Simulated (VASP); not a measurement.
Level of theory: PBE GGA, VASP's PBE PAW potentials (set 64) (plane waves; VASP).

A VASP calculation is set up with these files.

### INCAR
```
SYSTEM = Y
PREC = Accurate
ENCUT = 300
EDIFF = 1E-6
NELM = 100
ALGO = Normal
LREAL = .FALSE.
LASPH = .TRUE.
ISMEAR = 1
SIGMA = 0.2
GGA = PE
LMAXMIX = 4
LWAVE = .FALSE.
LCHARG = .FALSE.
ISIF = 2
ISPIN = 2
LORBIT = 11
```

**KPOINTS**
```
K-points
0
gamma
  12 12 7
0 0 0
```

### POSCAR
```
Y
3.7070430
  1.0000000000   0.0000000000   0.0000000000
 -0.5000001349   0.8660255627   0.0000000000
  0.0000000000   0.0000000000   1.6140144584
Y
2
Cartesian
 -0.0000005899   0.5773506638   0.4035036146
  0.5000004550   0.2886748989   1.2105108438
```

POTCAR, in this order: Y_sv (PBE.64 set). Program: vasp_std. The INCAR's line for the spin-polarised start is left out here.

Output

File OUTCAR:
```
 ion  position               nearest neighbor table
   1  0.333  0.667  0.250-   2 3.68   2 3.68   2 3.68   2 3.68   2 3.68   2 3.68
   2  0.667  0.333  0.750-   1 3.68   1 3.68   1 3.68   1 3.68   1 3.68   1 3.68
  LATTYP: Found a hexagonal cell.
 ALAT       =     3.7070430000
 C/A-ratio  =     1.6140144584
 Subroutine PRICEL returns:
 Original cell was already a primitive cell.
 Subroutine GETGRP returns: Found 24 space group operations
The static configuration has the point symmetry D_3d.
 The point group associated with its full space group is D_6h.
The dynamic configuration has the point symmetry D_3d.
The overall configuration has the point symmetry D_3d.
 Subroutine INISYM returns: Found 24 space group operations
 Subroutine IBZKPT returns following result:
 Found     76 irreducible k-points:

 Following reciprocal coordinates:
            Coordinates               Weight
  0.000000  0.000000  0.000000      1.000000
  0.083333 -0.000000  0.000000      6.000000
  0.166667  0.000000  0.000000      6.000000
  0.250000  0.000000  0.000000      6.000000
  0.333333  0.000000  0.000000      6.000000
  0.416667  0.000000  0.000000      6.000000
  0.500000  0.000000  0.000000      3.000000
  0.083333  0.083333  0.000000      6.000000
  0.166667  0.083333  0.000000     12.000000
  0.250000  0.083333  0.000000     12.000000
  0.333333  0.083333  0.000000     12.000000
  0.416667  0.083333  0.000000     12.000000
  0.166667  0.166667  0.000000      6.000000
  0.250000  0.166667  0.000000     12.000000
  0.333333  0.166667  0.000000     12.000000
  0.416667  0.166667  0.000000      6.000000
  0.250000  0.250000  0.000000      6.000000
  0.333333  0.250000  0.000000     12.000000
  0.333333  0.333333  0.000000      2.000000
  0.000000  0.000000  0.142857      2.000000
  0.083333 -0.000000  0.142857     12.000000
  0.166667  0.000000  0.142857     12.000000
  0.250000  0.000000  0.142857     12.000000
  0.333333  0.000000  0.142857     12.000000
  0.416667  0.000000  0.142857     12.000000
  0.500000  0.000000  0.142857      6.000000
  0.083333  0.083333  0.142857     12.000000
  0.166667  0.083333  0.142857     24.000000
  0.250000  0.083333  0.142857     24.000000
  0.333333  0.083333  0.142857     24.000000
  0.416667  0.083333  0.142857     24.000000
  0.166667  0.166667  0.142857     12.000000
  0.250000  0.166667  0.142857     24.000000
  0.333333  0.166667  0.142857     24.000000
  0.416667  0.166667  0.142857     12.000000
  0.250000  0.250000  0.142857     12.000000
  0.333333  0.250000  0.142857     24.000000
  0.333333  0.333333  0.142857      4.000000
  0.000000  0.000000  0.285714      2.000000
  0.083333 -0.000000  0.285714     12.000000
   k-points           NKPTS =     76   k-points in BZ     NKDIM =     76   number of bands    NBANDS=     16
   number of dos      NEDOS =    301   number of ions     NIONS =      2
   total plane-waves  NPLWV =  20736
   dimension x,y,z NGX =    24 NGY =   24 NGZ =   36
   dimension x,y,z NGXF=    48 NGYF=   48 NGZF=   72
   ions per type =               2
   PREC   = accura    normal or accurate (medium, high low for compatibility)
   ISTART =      0    job   : 0-new  1-cont  2-samecut
   ICHARG =      2    charge: 1-file 2-atom 10-const
   ISPIN  =      2    spin polarized calculation?
   LNONCOLLINEAR =      F non collinear calculations
   LSORBIT =      F    spin-orbit coupling
   INIWAV =      1    electr: 0-lowe 1-rand  2-diag
   ENCUT  =  300.0 eV  22.05 Ry    4.70 a.u.   5.24  5.24  8.45*2*pi/ulx,y,z
   NELM   =    100;   NELMIN=  2; NELMDL= -5     # of ELM steps
   EDIFF  = 0.1E-05   stopping-criterion for ELM
...
```

OSZICAR:
```
       N       E                     dE             d eps       ncg     rms          rms(c)
DAV:   1     0.645160506091E+02    0.64516E+02   -0.88300E+03  5088   0.879E+02
DAV:   2    -0.671017917606E+01   -0.71226E+02   -0.70326E+02  6448   0.209E+02
DAV:   3    -0.129127828114E+02   -0.62026E+01   -0.61789E+01  8936   0.378E+01
DAV:   4    -0.130259527537E+02   -0.11317E+00   -0.11312E+00  5768   0.579E+00
DAV:   5    -0.130282911423E+02   -0.23384E-02   -0.23381E-02  7112   0.674E-01    0.325E+01
DAV:   6    -0.128613917281E+02    0.16690E+00   -0.85087E-01  5312   0.479E+00    0.200E+01
DAV:   7    -0.127215840055E+02    0.13981E+00   -0.82403E-01  5888   0.514E+00    0.713E+00
DAV:   8    -0.127993866264E+02   -0.77803E-01   -0.20402E-01  6200   0.260E+00    0.215E+00
DAV:   9    -0.127976110362E+02    0.17756E-02   -0.38460E-02  5968   0.988E-01    0.719E-01
DAV:  10    -0.127984183338E+02   -0.80730E-03   -0.22189E-02  5960   0.832E-01    0.255E-01
DAV:  11    -0.127991122896E+02   -0.69396E-03   -0.23531E-03  6992   0.306E-01    0.225E-01
DAV:  12    -0.127993214854E+02   -0.20920E-03   -0.34988E-04  7432   0.108E-01    0.160E-01
DAV:  13    -0.127994694966E+02   -0.14801E-03   -0.37159E-04  5704   0.758E-02    0.642E-02
DAV:  14    -0.127996239170E+02   -0.15442E-03   -0.71566E-04  5152   0.793E-02    0.841E-02
DAV:  15    -0.127996632663E+02   -0.39349E-04   -0.19027E-04  6560   0.400E-02    0.493E-02
DAV:  16    -0.127996788272E+02   -0.15561E-04   -0.14670E-04  5896   0.409E-02    0.175E-02
DAV:  17    -0.127996791210E+02   -0.29379E-06   -0.23296E-06  5848   0.804E-03
   1 F= -.12799679E+02 E0= -.12798949E+02  d E =-.219089E-02  mag=     0.8475
```

**OUTCAR**
```
------------------------ aborting loop because EDIFF is reached ----------------------------------------
  FORCE on cell =-STRESS in cart. coord.  units (eV):
  Direction    XX          YY          ZZ          XY          YZ          ZX
  --------------------------------------------------------------------------------------
  Total       -1.1462263     -1.1462268     -1.6494386      0.0000002      0.0000000      0.0000000
  in kB      -25.7905120    -25.7905215    -37.1129713      0.0000040      0.0000000      0.0000000
  external PRESSURE =     -29.5646683 kB  Pullay stress =       0.0000000 kB
  volume of cell :       71.21
      direct lattice vectors                 reciprocal lattice vectors
     3.707043000  0.000000000  0.000000000     0.269756785  0.155744166  0.000000000
    -1.853522000  3.210394000  0.000000000     0.000000000  0.311488247  0.000000000
     0.000000000  0.000000000  5.983221000     0.000000000  0.000000000  0.167134057
 POSITION                                       TOTAL-FORCE (eV/Angst)
 -----------------------------------------------------------------------------------
     -0.00000      2.14026      1.49581        -0.000000      0.000000      0.000000
      1.85352      1.07013      4.48742         0.000000     -0.000000      0.000000
 -----------------------------------------------------------------------------------
    total drift:                                0.000219     -0.000126      0.000312
  FREE ENERGIE OF THE ION-ELECTRON SYSTEM (eV)
  ---------------------------------------------------
  free  energy   TOTEN  =       -12.7996791210 eV

  energy  without entropy=      -12.7974882306  energy(sigma->0) =      -12.79894882

 total charge

# of ion       s       p       d       f       tot
--------------------------------------------------
    1        2.265   6.204   0.850   0.005   9.325
    2        2.265   6.204   0.850   0.005   9.325
--------------------------------------------------
tot          4.530  12.408   1.701   0.010  18.650

 magnetization (x)

# of ion       s       p       d       f       tot
--------------------------------------------------
    1        0.001   0.078   0.164   0.002   0.245
    2        0.001   0.078   0.164   0.002   0.245
--------------------------------------------------
tot          0.002   0.156   0.328   0.003   0.490
```
(Selected blocks of OUTCAR.)

The negative pressure shows that this hcp cell is stretched: it would shrink if relaxed. The run has a spin-polarised start and ends ferromagnetic, with 0.85 μB per cell. Real yttrium is paramagnetic, with no ordered moment, so this moment isn't a property of the metal at its equilibrium volume. No non-magnetic run is shown for comparison.

The structure comes from a computed database's Y entry; how it stands against other phases isn't given here. The cell was not relaxed at this level.
